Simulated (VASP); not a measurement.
A convergence study with VASP on SrTiO₃ (cubic perovskite): one setting is varied, all else stays as given below, so the limit is that of these other settings. ε∞ is the independent-particle value.

```
SrTiO3
1.0
    3.90500     0.00000     0.00000
    0.00000     3.90500     0.00000
    0.00000     0.00000     3.90500
Sr Ti O
1 1 3
Direct
  0.00000   0.00000   0.00000
  0.50000   0.50000   0.50000
  0.50000   0.00000   0.50000
  0.00000   0.50000   0.50000
  0.50000   0.50000   0.00000
```

Level of theory: PBE GGA, VASP's PBE PAW potentials (set 64) (plane waves; VASP). The tightest run used: 700 eV cut-off, 4×4×4 Γ-centred mesh, Gaussian smearing of 0.050 eV, potentials Sr_sv Ti_sv O.

Q: The settings run are NBANDS = 21; NBANDS = 22; NBANDS = 24; NBANDS = 28; NBANDS = 36; NBANDS = 52; NBANDS = 84; NBANDS = 148. From which on does the mean ε∞ stay within 0.3  of the tightest run?

A: From NBANDS = 36 on: it is off by 0.29 there and by no more than 0.3 in any finer run, while NBANDS = 28 is off by 0.89.
```
setting       mean ε∞  bands  difference judged ()
------------  -------  -----  --------------------
NBANDS = 21      2.68     21                  4.27
NBANDS = 22      3.26     22                  3.69
NBANDS = 24      5.02     24                  1.93
NBANDS = 28      6.07     28                  0.89
NBANDS = 36      6.67     36                  0.29
NBANDS = 52      6.89     52                  0.06
NBANDS = 84      6.94     84                  0.02
NBANDS = 148     6.95    148                  0.00
```

The compound is SrTiO3 in the cubic perovskite structure, the ideal cubic form; the compound is cubic at room temperature and distorts only at low temperature. The cell was not relaxed at this level.
